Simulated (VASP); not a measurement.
VASP runs on Ag (fcc) share one base input (PBEsol GGA, plane waves, VASP's PBE PAW potentials (set 64)) and change the settings named in each case.

File POSCAR:
```
Ag
2.0450
  0.0000000000   1.0000000000   1.0000000000
  1.0000000000   0.0000000000   1.0000000000
  1.0000000000   1.0000000000   0.0000000000
Ag
1
Cartesian
  0.0000000000   0.0000000000   0.0000000000
```

### KPOINTS
```
Automatic mesh
0
G
13 13 13
0 0 0
```

### INCAR
```
SYSTEM = Ag
PREC = Accurate
ENCUT = 550
EDIFF = 1E-7
NELM = 100
ALGO = Normal
LREAL = .FALSE.
LASPH = .TRUE.
ISMEAR = 1
SIGMA = 0.1
GGA = PS
LMAXMIX = 4
LWAVE = .FALSE.
LCHARG = .FALSE.
ISIF = 2
```

POTCAR, in this order: Ag (PBE.64 set). Program: vasp_std.

```
change                     electronic steps
-------------------------  ----------------
base run                                 12
NBANDS = 7, NEDOS = 601                  11
NBANDS = 8, NEDOS = 601                  12
NBANDS = 10, NEDOS = 601                 12
NBANDS = 14, NEDOS = 601                 12
NBANDS = 22, NEDOS = 601                 11
NBANDS = 38, NEDOS = 601                 11
NBANDS = 70, NEDOS = 601                 11
NBANDS = 134, NEDOS = 601                11
```

The crystal is elemental Ag in the fcc structure. The cell was not relaxed at this level.
